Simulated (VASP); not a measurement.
# GaSb (F-43m) in VASP: single point with HSE06

Aim: the single point of GaSb with HSE06.

Program: VASP 6.6.1. These are calculated values, not measurements. Logs are shortened: lines on timing, memory, paths and dates and some standing lists are left out, and cuts for length are marked.

### Step 1. The cell of the first run

The structure is cubic, space group F-43m (No. 216). The conventional cell has a = 6.133 Å, b = 6.133 Å, c = 6.133 Å, α = 90.00°, β = 90.00°, γ = 90.00°. Sb (site symmetry -43m) has 4 Ga at 2.66 Å within 3.5 Å. Ga (site symmetry -43m) has 4 Sb at 2.66 Å within 3.5 Å.

### Step 2. Single point, HSE06

Contents of POSCAR:

```
GaSb
1.0
    0.0000000000      3.0664656361      3.0664656361
    3.0664656361      0.0000000000      3.0664656361
    3.0664656361      3.0664656361      0.0000000000
Sb Ga
1 1
Direct
    0.0000000000      0.0000000000      0.0000000000
    0.2500000000      0.2500000000      0.2500000000
```

Contents of INCAR.step1:

```
SYSTEM = GaSb
PREC = Accurate ; ENCUT = 520
EDIFF = 1E-5 ; ISMEAR = 0
SIGMA = 0.01 ; LREAL = .False.
LASPH = .True. ; NELM = 80
ALGO = Normal ; ISIF = 2
LWAVE = .True. ; LCHARG = .False.
NBANDS = 16 ; GGA = PE
LUSENCCL = .False.
```

Contents of INCAR.step2:

```
SYSTEM = GaSb
PREC = Accurate ; ENCUT = 520
EDIFF = 1E-6 ; ISMEAR = 0
SIGMA = 0.01 ; LREAL = .False.
LASPH = .True. ; NELM = 80
ALGO = Normal ; ISIF = 2
LWAVE = .False. ; LCHARG = .False.
GGA = PE ; LHFCALC = .True.
HFSCREEN = 0.2079 ; PRECFOCK = Normal
NBANDS = 16 ; ISTART = 1
LUSENCCL = .False.
```

Contents of KPOINTS:

```
regular mesh
0
Gamma
  6 6 6
  0 0 0
```

Potentials or basis: VASP PAW PBE potentials, release 64 (Sb, Ga_d).

Launch:

```sh
$ cat potpaw_PBE.64/Sb/POTCAR potpaw_PBE.64/Ga_d/POTCAR > POTCAR
$ cp INCAR.step1 INCAR
$ mpirun -np 1 vasp_std > vasp.out
$ cp INCAR.step2 INCAR
$ mpirun -np 1 vasp_std > vasp.out
```

OUTCAR:

```text
SYSTEM = GaSb
   PREC = Accurate
   ENCUT = 520
   EDIFF = 1E-6
   ISMEAR = 0
   LREAL = .False.
   LASPH = .True.
   NELM = 80
   ISIF = 2
   GGA = PE
   LHFCALC = .True.
   HFSCREEN = 0.2079
   PRECFOCK = Normal
   ISTART = 1

 ion  position               nearest neighbor table
   1  0.000  0.000  0.000-   2 2.66   2 2.66   2 2.66   2 2.66
   2  0.250  0.250  0.250-   1 2.66   1 2.66   1 2.66   1 2.66

  LATTYP: Found a face centered cubic cell.
 ALAT       =     6.1329312722

  Lattice vectors:

 A1 = (   0.0000000000,   3.0664656361,   3.0664656361)
 A2 = (   3.0664656361,   0.0000000000,   3.0664656361)
 A3 = (   3.0664656361,   3.0664656361,   0.0000000000)

Analysis of symmetry for initial positions (statically):
=====================================================================
 Subroutine PRICEL returns:
 Original cell was already a primitive cell.

 Routine SETGRP: Setting up the symmetry group for a
 face centered cubic supercell.

 Subroutine GETGRP returns: Found 24 space group operations
 (whereof 24 operations were pure point group operations)
 out of a pool of 48 trial point group operations.

The static configuration has the point symmetry T_d .

Analysis of symmetry for dynamics (positions and initial velocities):
=====================================================================
 Subroutine PRICEL returns:
 Original cell was already a primitive cell.

 Routine SETGRP: Setting up the symmetry group for a
 face centered cubic supercell.

 Subroutine GETGRP returns: Found 24 space group operations
 (whereof 24 operations were pure point group operations)
 out of a pool of 48 trial point group operations.

The dynamic configuration has the point symmetry T_d .

 Subroutine INISYM returns: Found 24 space group operations
 (whereof 24 operations are pure point group operations),
 and found     1 'primitive' translations

----------------------------------------------------------------------------------------

                                     Primitive cell

  volume of cell :      57.6692

  direct lattice vectors                    reciprocal lattice vectors
     0.000000000  3.066465636  3.066465636    -0.163054167  0.163054167  0.163054167
     3.066465636  0.000000000  3.066465636     0.163054167 -0.163054167  0.163054167
     3.066465636  3.066465636  0.000000000     0.163054167  0.163054167 -0.163054167

  length of vectors
     4.336637291  4.336637291  4.336637291     0.282418102  0.282418102  0.282418102
[... 79 lines left out ...]
   ISYM   =      3    0-nonsym 1-usesym 2-fastsym
   POTIM  = 0.5000    time-step for ionic-motion
   TEBEG  =    0.0;   TEEND  =   0.0 temperature during run
   PSTRESS=    0.0 pullay stress
   NELECT =      18.0000    total number of electrons
   NUPDOWN=      -1.0000    fix difference up-down
   EMIN   =  10.00;   EMAX   =-10.00  energy-range for DOS
   EFERMI =   0.00;   METHOD = LEGACY
   ISMEAR =     0;   SIGMA  =   0.01  broadening in eV -4-tet -1-fermi 0-gaus
   EFERMI_NEDOS =   21; number of points for ismear=-14 and -15
   IALGO  =     38    algorithm
   IMIX   =      1    mixing-type and parameters
     AMIX     =   0.40;   BMIX     =  1.00
     AMIX_MAG =   1.60;   BMIX_MAG =  1.00
  volume/ion in A,a.u.               =      28.83       194.59
  Fermi-wavevector in a.u.,A,eV,Ry     =   1.110497  2.098536 16.778767  1.233205
  Thomas-Fermi vector in A             =   2.247050
   LORBIT       =      0    0 simple, 1 ext, 2 COOP (PROOUT), +10 PAW based schemes
   GGA     = PE    functional components
   LHFCALC =     T    Hartree Fock is set to
   PRECFOCK=normal    Normal, Fast or Accurate (Low or Medium for compatibility)
   ENCUT4O =  -1.0   cutoff for four orbital integrals eV
   NKREDX  =     1    reduce k-point grid by
   NKREDY  =     1    reduce k-point grid by
   NKREDZ  =     1    reduce k-point grid by
   AEXX    =    0.2500 exact exchange contribution
   HFSCREEN=    0.2079 screening length (either q_TF or 0.3 A-1)
   HFSCREENC=   0.2079 screening length for correlation (either q_TF or 0.3 A-1)
   ENCUTFOCK=  -1.0 apply spherical cutoff to Coloumb kernel
   IVDW    =     0    specifies the selected vdW correction
   LEPSILON=     F    determine dielectric tensor
   LRPA    =     F    only Hartree local field effects (RPA)
 non-spin polarized calculation
 Gauss-broadening in eV      SIGMA  =   0.01
  energy-cutoff  :      520.00
  volume of cell :       57.67
 maximum number of plane-waves:      1588
  NGX = 28; NGY = 28; NGZ = 28

 number of electron      17.9999989 magnetization

 Free energy of the ion-electron system (eV)
  ---------------------------------------------------
  ext. energy  EPLUGINS =         0.00000000
  ---------------------------------------------------
  free energy    TOTEN  =        -8.92533715 eV

  energy without entropy =       -8.92533715  energy(sigma->0) =       -8.92533715

 E-fermi :   4.5019     XC(G=0):  -7.5547

 val. band max:        4.4006772074   @ k =   0.0000   0.0000   0.0000
 cond. band min:       5.1864731769   @ k =   0.0000   0.0000   0.0000
 fundamental gap:      0.7857959696
 Fermi energy:         4.5019053185

 k-point     1 :       0.0000    0.0000    0.0000
  band No.  band energies     occupation
      1     -13.2479      2.00000
      2     -13.2479      2.00000
      3     -13.2479      2.00000
      4     -13.1972      2.00000
      5     -13.1972      2.00000
      6      -8.1023      2.00000
[... 281 lines left out ...]
      3     -13.2271      2.00000
      4     -13.2040      2.00000
      5     -13.1958      2.00000
      6      -5.3705      2.00000
[... 8 lines left out ...]
     15      15.4855      0.00000
     16      16.8352      0.00000

------------------------ aborting loop because EDIFF is reached ----------------------------------------

  FORCE on cell =-STRESS in cart. coord.  units (eV):
  Direction    XX          YY          ZZ          XY          YZ          ZX
  --------------------------------------------------------------------------------------
  -------------------------------------------------------------------------------------
  Total       -0.1135071     -0.1135071     -0.1135071      0.0000000     -0.0000000      0.0000000
  in kB       -3.1534753     -3.1534753     -3.1534753      0.0000000     -0.0000000      0.0000000
  external PRESSURE =      -3.1534753 kB  Pullay stress =       0.0000000 kB

 VOLUME and BASIS-vectors are now :
 -----------------------------------------------------------------------------
  energy-cutoff  :      520.00
  volume of cell :       57.67
      direct lattice vectors                 reciprocal lattice vectors
     0.000000000  3.066465636  3.066465636    -0.163054167  0.163054167  0.163054167
     3.066465636  0.000000000  3.066465636     0.163054167 -0.163054167  0.163054167
     3.066465636  3.066465636  0.000000000     0.163054167  0.163054167 -0.163054167

 POSITION                                       TOTAL-FORCE (eV/Angst)
 -----------------------------------------------------------------------------------
      0.00000      0.00000      0.00000        -0.000000     -0.000000     -0.000000
      1.53323      1.53323      1.53323         0.000000      0.000000      0.000000
 -----------------------------------------------------------------------------------
    total drift:                                0.000022      0.000040      0.000021

  FREE ENERGIE OF THE ION-ELECTRON SYSTEM (eV)
  ---------------------------------------------------
  free  energy   TOTEN  =        -8.9253371548 eV

  energy  without entropy=       -8.9253371548  energy(sigma->0) =       -8.92533715
```

OSZICAR.step1:

```text
N       E                     dE             d eps       ncg     rms          rms(c)
DAV:   1     0.849809713934E+02    0.84981E+02   -0.81403E+03   512   0.136E+03
DAV:   2    -0.503059965426E+00   -0.85484E+02   -0.82275E+02   608   0.311E+02
DAV:   3    -0.724800752291E+01   -0.67449E+01   -0.67315E+01   608   0.670E+01
DAV:   4    -0.737937771983E+01   -0.13137E+00   -0.13134E+00   664   0.104E+01
DAV:   5    -0.738247670236E+01   -0.30990E-02   -0.30987E-02   640   0.144E+00    0.317E+00
DAV:   6    -0.733821797895E+01    0.44259E-01   -0.65755E-02   744   0.393E+00    0.190E+00
DAV:   7    -0.732521129713E+01    0.13007E-01   -0.37220E-02   600   0.148E+00    0.377E-01
DAV:   8    -0.732634000116E+01   -0.11287E-02   -0.41483E-03   648   0.674E-01    0.838E-02
DAV:   9    -0.732685613789E+01   -0.51614E-03   -0.68850E-04   584   0.176E-01    0.304E-02
DAV:  10    -0.732688895127E+01   -0.32813E-04   -0.38504E-05   640   0.454E-02    0.107E-02
DAV:  11    -0.732691137176E+01   -0.22420E-04   -0.33792E-05   576   0.444E-02    0.468E-03
DAV:  12    -0.732691217715E+01   -0.80539E-06   -0.15726E-06   496   0.114E-02
   1 F= -.73269122E+01 E0= -.73268762E+01  d E =-.719641E-04
```

It took 9.6 min on 1 × NVIDIA H100 80GB with 1 thread of AMD EPYC 7R13 (Zen 3), shared host; peak memory 1.2 GiB.

What came out:

```yaml
Free_energy: -8.9253 eV
Pressure: -0.3 GPa
Band_gap_on_the_k_mesh: 0.79 eV
```

Caveat: the PAW data sets were made with another functional, which shifts forces and pressure a little; spin-orbit coupling is left out, which moves the levels of the heavy elements. A k mesh can miss the band edges.
